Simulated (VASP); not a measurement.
Output of a VASP run:

File OSZICAR:
```
       N       E                     dE             d eps       ncg     rms          rms(c)
DAV:   1     0.975633683731E+02    0.97563E+02   -0.99410E+03   576   0.123E+03
DAV:   2    -0.316306335047E+01   -0.10073E+03   -0.98715E+02   728   0.255E+02
DAV:   3    -0.674735012343E+01   -0.35843E+01   -0.35793E+01   608   0.448E+01
DAV:   4    -0.677176207365E+01   -0.24412E-01   -0.24411E-01   692   0.444E+00
DAV:   5    -0.677211183155E+01   -0.34976E-03   -0.34976E-03   662   0.513E-01    0.357E+00
DAV:   6    -0.649157162849E+01    0.28054E+00   -0.57951E-01   650   0.483E+00    0.219E+00
DAV:   7    -0.647170011296E+01    0.19872E-01   -0.10615E-01   614   0.186E+00    0.124E+00
DAV:   8    -0.646965756770E+01    0.20425E-02   -0.15073E-02   614   0.100E+00    0.194E-01
DAV:   9    -0.646941731499E+01    0.24025E-03   -0.13057E-03   662   0.233E-01    0.765E-02
DAV:  10    -0.646950321100E+01   -0.85896E-04   -0.21617E-04   578   0.935E-02    0.237E-02
DAV:  11    -0.646949995984E+01    0.32512E-05   -0.10348E-05   662   0.255E-02    0.108E-02
DAV:  12    -0.646949986586E+01    0.93983E-07   -0.19532E-06   558   0.112E-02
   1 F= -.64694999E+01 E0= -.64694999E+01  d E =-.646950E+01
```

**OUTCAR**
```
------------------------ aborting loop because EDIFF is reached ----------------------------------------
  FORCE on cell =-STRESS in cart. coord.  units (eV):
  Direction    XX          YY          ZZ          XY          YZ          ZX
  --------------------------------------------------------------------------------------
  Total       -0.0119691     -0.0119691     -0.0119691      0.0000000      0.0000000      0.0000000
  in kB       -0.3585533     -0.3585533     -0.3585533      0.0000000      0.0000000      0.0000000
  external PRESSURE =      -0.3585533 kB  Pullay stress =       0.0000000 kB
  volume of cell :       53.48
      direct lattice vectors                 reciprocal lattice vectors
     3.767665911  0.000000000  0.000000000     0.265416314  0.000000000  0.000000000
     0.000000000  3.767665911  0.000000000     0.000000000  0.265416314  0.000000000
     0.000000000  0.000000000  3.767665911     0.000000000  0.000000000  0.265416314
  FREE ENERGIE OF THE ION-ELECTRON SYSTEM (eV)
  ---------------------------------------------------
  free  energy   TOTEN  =        -6.4694998659 eV

  energy  without entropy=       -6.4694998659  energy(sigma->0) =       -6.46949987

 reached required accuracy - stopping structural energy minimisation
```
(Selected blocks of OUTCAR.)

File POSCAR:
```
TlCl
1
    3.7676659106     0.0000000000     0.0000000000
    0.0000000000     3.7676659106     0.0000000000
    0.0000000000     0.0000000000     3.7676659106
Tl Cl
1 1
Direct
  0.0000000000   0.0000000000   0.0000000000
  0.5000000000   0.5000000000   0.5000000000
```

### Question
Reconstruct the remaining input files.

### Answer
This is not unique; one that fits is the input of the run itself, PBEsol GGA, plane waves, VASP's PBE PAW potentials (set 64).

### INCAR
```
# general
SYSTEM  = TlCl
PREC    = Accurate
ENCUT   = 500   # plane-wave cut-off (eV)
LREAL   = .FALSE.   # projection in real space or not
LASPH   = .TRUE.

# electronic loop
EDIFF   = 1E-6   # SCF stop (eV)
NELM    = 100
ALGO    = Normal   # blocked Davidson
LMAXMIX = 4

# smearing
ISMEAR  = 0
SIGMA   = 0.05   # width (eV)

# functional
GGA     = PS   # PBEsol

# ions
IBRION  = 2
NSW     = 40
ISIF    = 3   # ions, shape and volume
EDIFFG  = -0.02   # ionic stop

# output
LWAVE   = .FALSE.
LCHARG  = .FALSE.
```

File KPOINTS:
```
Automatic mesh
0
Gamma
7 7 7
0 0 0
```

POTCAR, in this order: Tl_d Cl (PBE.64 set). Program: vasp_std.

The compound is TlCl in the CsCl type structure. It was relaxed first, which changed the volume by -6 %.
